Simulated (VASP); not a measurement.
Here is the system:

```yaml
crystal:
  lattice:
    - [3.96916, 0.00000, 0.00000]
    - [0.00000, 3.96916, 0.00000]
    - [0.00000, 0.00000, 3.96916]
  atoms:
    - { symbol: Sr, position: [0.00000, 0.00000, 0.00000] }
    - { symbol: V, position: [0.50000, 0.50000, 0.50000] }
    - { symbol: O, position: [0.50000, 0.00000, 0.50000] }
    - { symbol: O, position: [0.00000, 0.50000, 0.50000] }
    - { symbol: O, position: [0.50000, 0.50000, 0.00000] }
```

Computed with PBE GGA, VASP's PBE PAW potentials (set 64) (plane waves; VASP 6.6.1). Settings: 400 eV cut-off, 7×7×7 Γ-centred mesh, Gaussian smearing of 0.10 eV, potentials Sr_sv V_sv O.

At this cut-off the stress carries a Pulay error, which pulls relaxed volumes low. The run has a spin-polarised start. Other spin orders were not tried in this run.

Q: Predict the cell moment, energy per atom (σ→0), pressure, band gap (on the k-mesh) with the smallest direct gap where there is one.

A: 
| Item | Result |
|---|---|
| band gap (on the k-mesh) | none (metal, semimetal or under 0.01 eV) |
| cell moment | 0.01 μB |
| energy per atom (σ→0) | -7.831 eV/atom |
| pressure | -17.38 GPa |

The structure is a computed database's cubic SrVO3 entry with its cell scaled; it is stretched here, hence the large negative pressure. How it stands against other phases isn't given here. The cell was not relaxed at this level.
